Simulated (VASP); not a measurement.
OSZICAR of a VASP run on InP (atoms displaced from the space group 216 structure):

### OSZICAR
```
       N       E                     dE             d eps       ncg     rms          rms(c)
DAV:   1     0.755250073311E+02    0.75525E+02   -0.54582E+03 27553   0.737E+02
DAV:   2    -0.643010932262E+01   -0.81955E+02   -0.80202E+02 30249   0.227E+02
DAV:   3    -0.996276801177E+01   -0.35327E+01   -0.35230E+01 33362   0.529E+01
DAV:   4    -0.100141962951E+02   -0.51428E-01   -0.51418E-01 31968   0.713E+00
DAV:   5    -0.100156674924E+02   -0.14712E-02   -0.14712E-02 32470   0.102E+00    0.632E+00
DAV:   6    -0.963542640028E+01    0.38024E+00   -0.70537E-01 38028   0.127E+01    0.390E+00
DAV:   7    -0.959706903991E+01    0.38357E-01   -0.16377E-01 33600   0.330E+00    0.135E+00
DAV:   8    -0.959182225405E+01    0.52468E-02   -0.14292E-02 32720   0.138E+00    0.424E-01
DAV:   9    -0.959157227920E+01    0.24997E-03   -0.13371E-03 15510   0.514E-01
   1 F= -.95915723E+01 E0= -.95915723E+01  d E =-.630629E-17
```

Task: Which electronic solver shows in the log?

Result: It is blocked Davidson (ALGO = Normal, or the opening steps of other solvers). The INCAR had ALGO = Normal.

Task: Can the final energy be trusted as converged?

Result: Only as far as the electronic loop goes: it met EDIFF = 1E-03 eV at step 9, within NELM = 100. That doesn't show convergence with the basis, and the cutoff here is 210 eV against 300 eV in the base run (level of this run: LDA (Ceperley-Alder, Perdew-Zunger), plane waves, VASP's LDA PAW potentials (set 64)).

The structure comes from a computed database's InP entry; how it stands against other phases isn't given here. The cell was not relaxed at this level, atoms are displaced from their ideal sites. The run is one of a series of settings (EDIFF = 1E-03, ENCUT = 210, GGA removed, KPOINTS 8×8×8 Γ-centred mesh shifted by (0.5, 0.5, 0.5), POTCAR In_d P (LDA.64 set) against the base run), some of them coarse on purpose.
